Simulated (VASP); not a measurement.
# ThS (P6_3mc) in VASP: notebook

The runs below take ThS through single point, relaxation of shape and atoms at fixed volume, with PBEsol.

All numbers are computed with VASP 6.6.1; they aren't measurements. Logs are shortened: lines on timing, memory, paths and dates and some standing lists are left out, and cuts for length are marked.

### Step 1. The structure

It takes space group P6_3mc (No. 186, hexagonal). Conventional cell: a = 4.515 Å, b = 4.515 Å, c = 7.394 Å, α = 90.00°, β = 90.00°, γ = 120.00°. Around Th (site symmetry 3m) lie 4 S at 2.77 Å. S (site symmetry 3m) has 4 Th at 2.77 Å as nearest neighbours.

The cell comes from a database or a generator and needn't be the stable form of this composition.

### Step 2. Single point, PBEsol

Contents of INCAR:

```
PREC     = Accurate       # precision mode
ENCUT    = 520            # plane-wave cutoff, eV
EDIFF    = 1E-6           # SCF threshold, eV
ISMEAR   = 0              # smearing method
SIGMA    = 0.05           # smearing width, eV
LREAL    = False          # projectors in reciprocal space
LASPH    = True           # aspherical terms in the spheres
NELM     = 100            # most SCF steps
ALGO     = Normal         # electronic algorithm
ISIF     = 2              # what is computed and relaxed
LWAVE    = False          # write WAVECAR
LCHARG   = False          # write CHGCAR
GGA      = PS             # functional
NBANDS   = 26             # bands
```

Contents of KPOINTS:

```
Automatic mesh
0
Gamma
  6 6 4
```

Contents of POSCAR:

```
ThS
1.0
    4.5146866640      0.0000000000      0.0000000000
   -2.2573433320      3.9098333411      0.0000000000
    0.0000000000      0.0000000000      7.3940143869
Th S
2 2
Direct
    0.6666666667      0.3333333333      0.0000000000
    0.3333333333      0.6666666667      0.5000000000
    0.6666666667      0.3333333333      0.6252000000
    0.3333333333      0.6666666667      0.1252000000
```

Potentials or basis: VASP PAW PBE potentials, release 64 (Th, S).

Started as:

```bash
> cat potpaw_PBE.64/Th/POTCAR potpaw_PBE.64/S/POTCAR > POTCAR
> mpirun -np 1 vasp_std > vasp.out
```

OUTCAR:

```text
PREC = Accurate
   ENCUT = 520
   EDIFF = 1E-6
   ISMEAR = 0
   LREAL = False
   LASPH = True
   NELM = 100
   ISIF = 2
   GGA = PS

 ion  position               nearest neighbor table
   1  0.667  0.333  0.000-   4 2.77   4 2.77   4 2.77   3 2.77
   2  0.333  0.667  0.500-   3 2.77   3 2.77   3 2.77   4 2.77
   3  0.667  0.333  0.625-   2 2.77   2 2.77   2 2.77   1 2.77
   4  0.333  0.667  0.125-   1 2.77   1 2.77   1 2.77   2 2.77

  LATTYP: Found a hexagonal cell.
 ALAT       =     4.5146866640
 C/A-ratio  =     1.6377691160

  Lattice vectors:

 A1 = (   4.5146866640,   0.0000000000,   0.0000000000)
 A2 = (  -2.2573433320,   3.9098333411,   0.0000000000)
 A3 = (   0.0000000000,   0.0000000000,   7.3940143869)

Analysis of symmetry for initial positions (statically):
=====================================================================
 Subroutine PRICEL returns:
 Original cell was already a primitive cell.

 Routine SETGRP: Setting up the symmetry group for a
 hexagonal supercell.

 Subroutine GETGRP returns: Found 12 space group operations
 (whereof  6 operations were pure point group operations)
 out of a pool of 24 trial point group operations.

The static configuration has the point symmetry C_3v.
 The point group associated with its full space group is C_6v.

Analysis of symmetry for dynamics (positions and initial velocities):
=====================================================================
 Subroutine PRICEL returns:
 Original cell was already a primitive cell.

 Routine SETGRP: Setting up the symmetry group for a
 hexagonal supercell.

 Subroutine GETGRP returns: Found 12 space group operations
 (whereof  6 operations were pure point group operations)
 out of a pool of 24 trial point group operations.

The dynamic configuration has the point symmetry C_3v.
 The point group associated with its full space group is C_6v.

 Subroutine INISYM returns: Found 12 space group operations
 (whereof  6 operations are pure point group operations),
 and found     1 'primitive' translations

----------------------------------------------------------------------------------------

                                     Primitive cell

  volume of cell :     130.5167

  direct lattice vectors                    reciprocal lattice vectors
     4.514686664  0.000000000  0.000000000     0.221499314  0.127882689  0.000000000
    -2.257343332  3.909833341  0.000000000     0.000000000  0.255765377  0.000000000
     0.000000000  0.000000000  7.394014387     0.000000000  0.000000000  0.135244530

  length of vectors
     4.514686664  4.514686664  7.394014387     0.255765377  0.255765377  0.135244530

  position of ions in fractional coordinates (direct lattice)
     0.666666667  0.333333333  0.000000000
     0.333333333  0.666666667  0.500000000
     0.666666667  0.333333333  0.625200000
     0.333333333  0.666666667  0.125200000

  ion indices of the primitive-cell ions
   primitive index   ion index
                 1           1
                 2           2
                 3           3
                 4           4

----------------------------------------------------------------------------------------

 KPOINTS: Automatic mesh

Automatic generation of k-mesh.
 Grid dimensions read from file:
 generate k-points for:    6    6    4

 Generating k-lattice:

  Cartesian coordinates                     Fractional coordinates (reciprocal lattice)
     0.036916552  0.021313781  0.000000000     0.166666667  0.000000000  0.000000000
     0.000000000  0.042627563  0.000000000     0.000000000  0.166666667  0.000000000
     0.000000000  0.000000000  0.033811132     0.000000000  0.000000000  0.250000000

  Length of vectors
     0.042627563  0.042627563  0.033811132

  Shift w.r.t. Gamma in fractional coordinates (k-lattice)
     0.000000000  0.000000000  0.000000000

 Subroutine IBZKPT returns following result:
 ===========================================

 Found     21 irreducible k-points:

 Following reciprocal coordinates:
            Coordinates               Weight
  0.000000  0.000000  0.000000      1.000000
  0.166667 -0.000000  0.000000      6.000000
  0.333333  0.000000  0.000000      6.000000
  0.500000 -0.000000  0.000000      3.000000
  0.166667  0.166667  0.000000      6.000000
  0.333333  0.166667  0.000000     12.000000
[... 13 lines left out ...]
  0.333333  0.166667  0.500000     12.000000
  0.333333  0.333333  0.500000      2.000000
   k-points           NKPTS =     21   k-points in BZ     NKDIM =     21   number of bands    NBANDS=     26
   number of dos      NEDOS =    301   number of ions     NIONS =      4
   total plane-waves  NPLWV =  72576
   dimension x,y,z NGX =    36 NGY =   36 NGZ =   56
   dimension x,y,z NGXF=    72 NGYF=   72 NGZF=  112
   ions per type =               2   2
   NGX,Y,Z   is equivalent  to a cutoff of  13.26, 13.26, 12.59 a.u.
   NGXF,Y,Z  is equivalent  to a cutoff of  26.51, 26.51, 25.18 a.u.
 SYSTEM =  unknown system
   PREC   = accura    normal or accurate (medium, high low for compatibility)
   ISTART =      0    job   : 0-new  1-cont  2-samecut
   ICHARG =      2    charge: 1-file 2-atom 10-const
   ISPIN  =      1    spin polarized calculation?
   LNONCOLLINEAR =      F non collinear calculations
   LSORBIT =      F    spin-orbit coupling
   LASPH  =      T    aspherical Exc in radial PAW
   ENCUT  =  520.0 eV  38.22 Ry    6.18 a.u.   8.39  8.39 13.75*2*pi/ulx,y,z
   NELM   =    100;   NELMIN=  2; NELMDL= -5     # of ELM steps
   EDIFF  = 0.1E-05   stopping-criterion for ELM
   LREAL  =      F    real-space projection
   EDIFFG = 0.1E-04   stopping-criterion for IOM
   NSW    =      0    number of steps for IOM
   IBRION =     -1    ionic relax: 0-MD 1-quasi-New 2-CG
   NFREE  =      0    steps in history (QN), initial steepest desc. (CG)
   ISIF   =      2    stress and relaxation
   ISYM   =      2    0-nonsym 1-usesym 2-fastsym
   POTIM  = 0.5000    time-step for ionic-motion
   TEBEG  =    0.0;   TEEND  =   0.0 temperature during run
   PSTRESS=    0.0 pullay stress
   NELECT =      36.0000    total number of electrons
   NUPDOWN=      -1.0000    fix difference up-down
   EMIN   =  10.00;   EMAX   =-10.00  energy-range for DOS
   EFERMI =   0.00;   METHOD = LEGACY
   ISMEAR =     0;   SIGMA  =   0.05  broadening in eV -4-tet -1-fermi 0-gaus
   EFERMI_NEDOS =   21; number of points for ismear=-14 and -15
   IALGO  =     38    algorithm
   IMIX   =      4    mixing-type and parameters
     AMIX     =   0.40;   BMIX     =  1.00
     AMIX_MAG =   1.60;   BMIX_MAG =  1.00
  volume/ion in A,a.u.               =      32.63       220.19
  Fermi-wavevector in a.u.,A,eV,Ry     =   1.065664  2.013813 15.451316  1.135640
  Thomas-Fermi vector in A             =   2.201223
   LORBIT       =      0    0 simple, 1 ext, 2 COOP (PROOUT), +10 PAW based schemes
   GGA     = PS    functional components
   LHFCALC =     F    Hartree Fock is set to
   AEXX    =    0.0000 exact exchange contribution
   IVDW    =     0    specifies the selected vdW correction
   LEPSILON=     F    determine dielectric tensor
   LRPA    =     F    only Hartree local field effects (RPA)
 non-spin polarized calculation
 Gauss-broadening in eV      SIGMA  =   0.05
  energy-cutoff  :      520.00
  volume of cell :      130.52
 maximum number of plane-waves:      3580
 NGX is ok and might be reduce to    36
   NGX = 17   NGY = 17   NGZ = 27

 number of electron      36.0000000 magnetization

 Free energy of the ion-electron system (eV)
  ---------------------------------------------------
  ext. energy  EPLUGINS =         0.00000000
  ---------------------------------------------------
  free energy    TOTEN  =       -29.00341179 eV

  energy without entropy =      -28.99421681  energy(sigma->0) =      -28.99881430

 E-fermi :   5.4267     XC(G=0):  -9.3775

 val. band max:        5.3902484700   @ k =   0.1667  -0.0000   0.5000
 cond. band min:       5.4315789585   @ k =   0.3333   0.0000   0.2500
 fundamental gap:      0.0413304885
 Fermi energy:         5.4266914686

 k-point     1 :       0.0000    0.0000    0.0000
  band No.  band energies     occupation
      1     -34.9771      2.00000
      2     -34.9642      2.00000
      3     -13.4622      2.00000
      4     -12.8894      2.00000
      5     -12.8894      2.00000
      6     -12.8245      2.00000
[... 18 lines left out ...]
     25       6.7975      0.00000
     26       6.7975      0.00000

 k-point     2 :       0.1667   -0.0000    0.0000
  band No.  band energies     occupation
      1     -34.9742      2.00000
      2     -34.9627      2.00000
      3     -13.4484      2.00000
      4     -12.9916      2.00000
      5     -12.9748      2.00000
      6     -12.9142      2.00000
[... 18 lines left out ...]
     25       6.7816      0.00000
     26       6.7992      0.00000

 k-point     3 :       0.3333    0.0000    0.0000
  band No.  band energies     occupation
      1     -34.9677      2.00000
      2     -34.9602      2.00000
      3     -13.4688      2.00000
      4     -13.2706      2.00000
      5     -13.0776      2.00000
      6     -12.9617      2.00000
[... 18 lines left out ...]
     25       6.8711      0.00000
     26       6.9478      0.00000

 k-point     4 :       0.5000   -0.0000    0.0000
  band No.  band energies     occupation
      1     -34.9639      2.00000
      2     -34.9596      2.00000
      3     -13.5106      2.00000
      4     -13.4018      2.00000
      5     -13.0634      2.00000
      6     -12.9847      2.00000
[... 18 lines left out ...]
     25       6.7814      0.00000
     26       6.9167      0.00000
[... 409 lines left out ...]
      1     -34.9651      2.00000
      2     -34.9651      2.00000
      3     -13.3516      2.00000
      4     -13.3516      2.00000
      5     -12.9430      2.00000
      6     -12.9430      2.00000
[... 18 lines left out ...]
     25       6.9541      0.00000
     26       6.9544      0.00000

 k-point    20 :       0.3333    0.1667    0.5000
  band No.  band energies     occupation
      1     -34.9618      2.00000
      2     -34.9618      2.00000
      3     -13.4764      2.00000
      4     -13.4764      2.00000
      5     -12.9926      2.00000
      6     -12.9926      2.00000
[... 18 lines left out ...]
     25       6.9194      0.00000
     26       6.9194      0.00000

 k-point    21 :       0.3333    0.3333    0.5000
  band No.  band energies     occupation
      1     -34.9607      2.00000
      2     -34.9607      2.00000
      3     -13.4894      2.00000
      4     -13.4894      2.00000
      5     -13.0494      2.00000
      6     -13.0494      2.00000
[... 18 lines left out ...]
     25       6.8924      0.00000
     26       6.8924      0.00000

------------------------ aborting loop because EDIFF is reached ----------------------------------------

  FORCE on cell =-STRESS in cart. coord.  units (eV):
  Direction    XX          YY          ZZ          XY          YZ          ZX
  --------------------------------------------------------------------------------------
  -------------------------------------------------------------------------------------
  Total       -3.2792304     -3.2792304     -3.3703668      0.0000000      0.0000000     -0.0000000
  in kB      -40.2546781    -40.2546781    -41.3734369      0.0000000      0.0000000     -0.0000000
  external PRESSURE =     -40.6275977 kB  Pullay stress =       0.0000000 kB

 VOLUME and BASIS-vectors are now :
 -----------------------------------------------------------------------------
  energy-cutoff  :      520.00
  volume of cell :      130.52
      direct lattice vectors                 reciprocal lattice vectors
     4.514686664  0.000000000  0.000000000     0.221499314  0.127882689  0.000000000
    -2.257343332  3.909833341  0.000000000     0.000000000  0.255765377  0.000000000
     0.000000000  0.000000000  7.394014387     0.000000000  0.000000000  0.135244530

 POSITION                                       TOTAL-FORCE (eV/Angst)
 -----------------------------------------------------------------------------------
      2.25734      1.30328      0.00000        -0.000000     -0.000000     -0.394109
     -0.00000      2.60656      3.69701         0.000000      0.000000     -0.394109
      2.25734      1.30328      4.62274         0.000000      0.000000      0.394109
     -0.00000      2.60656      0.92573        -0.000000     -0.000000      0.394109
 -----------------------------------------------------------------------------------
    total drift:                                0.000000     -0.000000     -0.000151

  FREE ENERGIE OF THE ION-ELECTRON SYSTEM (eV)
  ---------------------------------------------------
  free  energy   TOTEN  =       -29.0034117856 eV

  energy  without entropy=      -28.9942168121  energy(sigma->0) =      -28.99881430
```

It took 1.8 min on 1 thread of Intel Xeon Platinum 8259CL at 2.50GHz (Skylake/Cascade Lake), shared host; peak memory 0.29 GiB.

What came out:

```yaml
Free_energy: -29.0034 eV
Pressure: -4.1 GPa
Largest_force: 0.394 eV/Å
Band_gap_on_the_k_mesh: none (metal or under the smearing width)
```

Forces in eV/Å, atoms in the order of the input:
```
Th   0.000  0.000 -0.394
Th   0.000  0.000 -0.394
S    0.000  0.000  0.394
S    0.000  0.000  0.394
```

Stress tensor (GPa, compression positive):
```
-4.03  0.00  0.00
 0.00 -4.03  0.00
 0.00  0.00 -4.14
```

Caveat: the PAW data sets were made with another functional, which shifts forces and pressure a little; spin-orbit coupling is left out, which moves the levels of the heavy elements.

### Step 3. Single point, PBEsol

This run uses another cell than the first one, of 27.27 Å³/atom, 0.836 times its volume.

Contents of INCAR:

```
SYSTEM = ThS
ALGO = Normal
EDIFF = 1E-6
ENCUT = 520
GGA = PS
ISIF = 2
ISMEAR = 0
LASPH = .True.
LCHARG = .True.
LELF = .True.
LREAL = .False.
LVHAR = .True.
LWAVE = .False.
NBANDS = 26
NELM = 100
PREC = Accurate
SIGMA = 0.05
```

Contents of KPOINTS:

```
k-points
0
Gamma
  10 10 4
  0 0 0
```

Contents of POSCAR:

```
ThS
1.0
    3.7396914039      0.0000000000      0.0000000000
   -1.8698457020      3.2386677581      0.0000000000
    0.0000000000      0.0000000000      9.0060744029
Th S
2 2
Direct
    0.6666666667      0.3333333333     -0.0373184805
    0.3333333333      0.6666666667      0.4626815195
    0.6666666667      0.3333333333      0.6625184805
    0.3333333333      0.6666666667      0.1625184805
```

Potentials or basis: VASP PAW PBE potentials, release 64 (Th, S).

Started as:

```bash
> cat potpaw_PBE.64/Th/POTCAR potpaw_PBE.64/S/POTCAR > POTCAR
> mpirun -np 1 vasp_std > vasp.out
```

OUTCAR:

```text
SYSTEM = ThS
   EDIFF = 1E-6
   ENCUT = 520
   GGA = PS
   ISIF = 2
   ISMEAR = 0
   LASPH = .True.
   LREAL = .False.
   NELM = 100
   PREC = Accurate

 ion  position               nearest neighbor table
   1  0.667  0.333  0.963-   3 2.70   4 2.81   4 2.81   4 2.81
   2  0.333  0.667  0.463-   4 2.70   3 2.81   3 2.81   3 2.81
   3  0.667  0.333  0.663-   1 2.70   2 2.81   2 2.81   2 2.81
   4  0.333  0.667  0.163-   2 2.70   1 2.81   1 2.81   1 2.81

  LATTYP: Found a hexagonal cell.
 ALAT       =     3.7396914039
 C/A-ratio  =     2.4082399937

  Lattice vectors:

 A1 = (   3.7396914039,   0.0000000000,   0.0000000000)
 A2 = (  -1.8698457020,   3.2386677581,   0.0000000000)
 A3 = (   0.0000000000,   0.0000000000,   9.0060744029)

Analysis of symmetry for initial positions (statically):
=====================================================================
 Subroutine PRICEL returns:
 Original cell was already a primitive cell.

 Routine SETGRP: Setting up the symmetry group for a
 hexagonal supercell.

[... 167 lines left out ...]
  ext. energy  EPLUGINS =         0.00000000
  ---------------------------------------------------
  free energy    TOTEN  =       -29.93347225 eV

  energy without entropy =      -29.92755363  energy(sigma->0) =      -29.93051294

 E-fermi :   6.6075     XC(G=0): -10.2361

 val. band max:        6.6025417301   @ k =   0.1000   0.1000   0.2500
 cond. band min:       6.6268118762   @ k =   0.3000   0.3000   0.0000
 fundamental gap:      0.0242701461
 Fermi energy:         6.6074855918

 k-point     1 :       0.0000    0.0000    0.0000
  band No.  band energies     occupation
      1     -33.3279      2.00000
      2     -33.3233      2.00000
      3     -12.2420      2.00000
      4     -11.5992      2.00000
      5     -10.6523      2.00000
      6     -10.6523      2.00000
[... 685 lines left out ...]
     25       8.5291      0.00000
     26       8.7432      0.00000

 [... further k-points ...]
[... 5 lines left out ...]
  --------------------------------------------------------------------------------------
  -------------------------------------------------------------------------------------
  Total        0.2479471      0.2479471      0.2986402     -0.0000000      0.0000000     -0.0000000
  in kB        3.6419335      3.6419335      4.3865311     -0.0000000      0.0000000     -0.0000000
  external PRESSURE =       3.8901327 kB  Pullay stress =       0.0000000 kB

 VOLUME and BASIS-vectors are now :
 -----------------------------------------------------------------------------
  energy-cutoff  :      520.00
  volume of cell :      109.08
      direct lattice vectors                 reciprocal lattice vectors
     3.739691404  0.000000000  0.000000000     0.267401743  0.154384468  0.000000000
    -1.869845702  3.238667758  0.000000000     0.000000000  0.308768937  0.000000000
     0.000000000  0.000000000  9.006074403     0.000000000  0.000000000  0.111036169

 POSITION                                       TOTAL-FORCE (eV/Angst)
 -----------------------------------------------------------------------------------
      1.86985      1.07956      8.66998         0.000000     -0.000000     -0.003076
     -0.00000      2.15911      4.16694        -0.000000      0.000000     -0.003076
      1.86985      1.07956      5.96669        -0.000000     -0.000000      0.003076
     -0.00000      2.15911      1.46365         0.000000     -0.000000      0.003076
 -----------------------------------------------------------------------------------
    total drift:                                0.000000     -0.000000      0.000314

  FREE ENERGIE OF THE ION-ELECTRON SYSTEM (eV)
  ---------------------------------------------------
  free  energy   TOTEN  =       -29.9334722516 eV

  energy  without entropy=      -29.9275536251  energy(sigma->0) =      -29.93051294
```

Run time: 2.5 min. Hardware: 1 thread of Intel Xeon Platinum 8259CL at 2.50GHz (Skylake/Cascade Lake), shared host; peak memory 0.3 GiB.

What came out:

- Free energy: -29.9335 eV
- Pressure: 0.4 GPa
- Largest force: 0.003 eV/Å
- Band gap on the k mesh: none (metal or under the smearing width)

Forces on the atoms (eV/Å):
```
Th   0.000  0.000 -0.003
Th   0.000  0.000 -0.003
S    0.000  0.000  0.003
S    0.000  0.000  0.003
```

Levels at points of the mesh, in eV from the Fermi level:
```tsv
k point	band 14	band 15	band 16	band 17	band 18	band 19	band 20	band 21	band 22	band 23
(0.00, 0.00, 0.00)	-3.18	-2.86	-2.86	-1.50	-1.35	0.64	0.98	1.25	1.25	1.53
(0.50, 0.00, 0.00)	-3.59	-3.56	-2.88	-1.73	-0.43	0.64	1.05	1.52	1.52	1.58
(0.00, 0.00, 0.50)	-3.03	-3.03	-3.03	-1.19	-1.19	0.84	0.84	1.39	1.39	1.39
(0.50, 0.00, 0.50)	-4.29	-3.27	-3.27	-1.12	-1.12	0.88	0.88	1.55	1.55	1.61
```

Caveat: the PAW data sets were made with another functional, which shifts forces and pressure a little; spin-orbit coupling is left out, which moves the levels of the heavy elements.

[end of part 1 of 2]
